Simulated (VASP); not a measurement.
VASP 6 on Si, 64 atoms, HSE06, 300 eV, 1×1×1 Γ-centred mesh, run with vasp_gam, vasp_std and vasp_ncl. All runs are collinear, without spin–orbit coupling, so the vasp_ncl time isn't that of a noncollinear calculation. Each run had one machine to itself; times are medians of up to 3 turns, which differed by up to 2 %. Differences under about 10 % mean little, and other builds and machines will differ.

INCAR of the first run: PREC = Normal; ENCUT = 300; EDIFF = 1E-12; NELM = 9; ALGO = Normal; LREAL = Auto; LASPH = .TRUE.; ISMEAR = 0; SIGMA = 0.05; GGA = PE; HFSCREEN = 0.2; AEXX = 0.25; LHFCALC = .TRUE.; PRECFOCK = Fast; ISYM = 0; LWAVE = .FALSE.; LCHARG = .FALSE.; NELMIN = 9; NCORE = 4

```
run                 seconds an electronic step (mean of the last four of 9)
------------------  -------------------------------------------------------
32 ranks, vasp_gam                                                     0.53
32 ranks, vasp_std                                                     0.81
32 ranks, vasp_ncl                                                     0.81
```

On 32 cores the runs span a factor of 1.5.

Runs that failed, blew up or ran out of time are left out.

The cell is a supercell.
